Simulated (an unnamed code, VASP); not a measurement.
## Mg2Re: VASP beside the unnamed code

The input INCAR:

```
SYSTEM = Mg2Re
ALGO = Fast
EDIFF = 1E-7
ENCUT = 520
GGA = PE
ISIF = 2
ISMEAR = 0
LASPH = .TRUE.
LCHARG = .TRUE.
LELF = .TRUE.
LREAL = .FALSE.
LVHAR = .TRUE.
LWAVE = .FALSE.
NBANDS = 12
NELM = 80
PREC = Accurate
SIGMA = 0.1
```

KPOINTS

```
k-points
0
G
  6 6 6
  0 0 0
```

File POSCAR:

```
Mg2Re
1.0
   -2.0241907071      2.0241907071      3.3198809027
    2.0241907071     -2.0241907071      3.3198809027
    2.0241907071      2.0241907071     -3.3198809027
Mg Re
2 1
Direct
    0.5930000000      0.5930000000      0.0000000000
    0.4070000000      0.4070000000      0.0000000000
    0.0000000000      0.0000000000      0.0000000000
```

Input for the unnamed code:

```yaml
crystal:
  lattice:
    - [-2.0241907071, 2.0241907071, 3.3198809027]
    - [2.0241907071, -2.0241907071, 3.3198809027]
    - [2.0241907071, 2.0241907071, -3.3198809027]
  atoms:
    - { symbol: Mg, position: [0.593, 0.593, 0.0] }
    - { symbol: Mg, position: [0.407, 0.407, 0.0] }
    - { symbol: Re, position: [0.0, 0.0, 0.0] }
basis:
  ecutwfc: 420
kpoints:
  mp_grid: { grid: [6, 6, 6] }
hamiltonian:
  xc: pbe
scf:
  occupations: { method: gaussian, width: 0.1 }
  lower_state_search: "off"
output:
  forces: true
  stress: true
  eigenvalues: true
```

Alike in both runs: task single point; functional PBE; k mesh 6 × 6 × 6; occupations gaussian, width 0.1 eV; no spin polarisation.

|  | VASP | unnamed code |
| --- | --- | --- |
| version | VASP 6.6.1 | unnamed code |
| potentials or method | VASP PAW PBE potentials, release 64 (Mg, Re) | scalar-relativistic, plane waves, PAW |
| plane-wave cutoff (eV) | 520 | 420 |
| valence electrons in the cell | 11 | 35 |

The unnamed code gave:

* gap on the k mesh at the Fermi level (eV): none
* pressure (GPa): 39.7
* largest component of the traceless stress (GPa): 119.52
* rms of the force components (eV/Å): 20.521

Question: What did VASP give for the same quantities?

Answer: gap on the k mesh at the Fermi level (eV): none; pressure (GPa): 15.5; largest component of the traceless stress (GPa): 73.52; rms of the force components (eV/Å): 11.512.

Atom by atom the forces differ by 9.009 eV/Å (rms over components). A gap of «none» marks a metal or a gap that the smearing closes. One of these differences is far larger than is usual between the two programs; its cause wasn't traced. The functional is the same, so the differences come from potentials, cutoffs and numerics. The two sets of potentials don't hold the same shells in valence.

Caveats: the k mesh is coarse (spacing up to 0.37 Å⁻¹), so the values aren't converged; so large a pressure means that the cell lies far from this level's equilibrium, or that cutoff or potentials fall short (VASP); forces of over 1 eV/Å show positions far from the minimum, so gaps and moduli don't describe the material at rest. Spin-orbit coupling is left out, which matters for the levels of Re.

How long it took:

- unnamed code: 2.2 s of wall time on 1 thread of an Arm Neoverse V2, started by `dft run input.yaml --threads 1 --pin off --max-ram 2560MiB --backend cpu --events-out ev --progress --plain --runs-dir out`.

Each run was timed once on a host shared with other jobs, which can slow it. A run may also have computed things that aren't shown. The unnamed code was a development build.
